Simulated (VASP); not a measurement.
Computed with r2SCAN meta-GGA, VASP's PBE PAW potentials (set 64) (plane waves; VASP 6.6.1).

VASP ran on this input.

### KPOINTS
```
Regular mesh
0
gamma
 14 14 8
```

INCAR:
```
SYSTEM = Zr
PREC = Accurate; ENCUT = 500; LREAL = .FALSE.
LASPH = .TRUE.
EDIFF = 1E-6; NELM = 100; ALGO = Normal
LMAXMIX = 4; LMIXTAU = .TRUE.
ISMEAR = 1; SIGMA = 0.1
METAGGA = R2SCAN
IBRION = 2; NSW = 40; ISIF = 3
EDIFFG = -0.02; PSTRESS = 200
LWAVE = .FALSE.; LCHARG = .FALSE.
```

POSCAR:
```
Zr
1.0
  1.5283664186  -2.6472081893   0.0000000000
  1.5283664186   2.6472081893   0.0000000000
  0.0000000000   0.0000000000   4.9246121539
Zr
2
Cart
  1.5283664186   0.8824044946   1.2311530385
  1.5283664186  -0.8824044946   3.6934591154
```

POTCAR, in this order: Zr_sv (PBE.64 set). Program: vasp_std.

### Question
What does the run give for the energy per atom (σ→0), volume per atom, band gap (on the k-mesh)?

### Answer

| Quantity | Result |
|---|---|
| energy per atom (σ→0) | -22.549 eV/atom |
| band gap (on the k-mesh) | none (metal, semimetal or under 0.01 eV) |
| volume per atom | 19.93 Å³/atom |

File OSZICAR:
```
...
DAV:   2    -0.450975502752E+02    0.48346E-03   -0.14600E-03  4496   0.323E-01    0.679E-02
DAV:   3    -0.450975373111E+02    0.12964E-04   -0.39360E-04  4848   0.191E-01    0.319E-02
DAV:   4    -0.450975601871E+02   -0.22876E-04   -0.60843E-05  5920   0.594E-02    0.204E-02
DAV:   5    -0.450975520332E+02    0.81538E-05   -0.28794E-05  4016   0.528E-02    0.928E-03
DAV:   6    -0.450975670647E+02   -0.15031E-04   -0.21108E-05  4040   0.430E-02    0.170E-03
DAV:   7    -0.450975659960E+02    0.10687E-05   -0.41612E-06  3336   0.181E-02    0.929E-04
DAV:   8    -0.450975660714E+02   -0.75371E-07   -0.17980E-07  2112   0.470E-03
   4 F= -.40121477E+02 E0= -.40121409E+02  d E =-.376738E-04
```

The compound is Zr in the hcp structure. This run relaxes it under an external pressure of 20 GPa, where hcp is metastable: real zirconium takes the omega phase. The F and E0 on the log's last line include the pressure–volume term; the energy in the table doesn't. Symmetry was kept, so distortions that lower it aren't found.
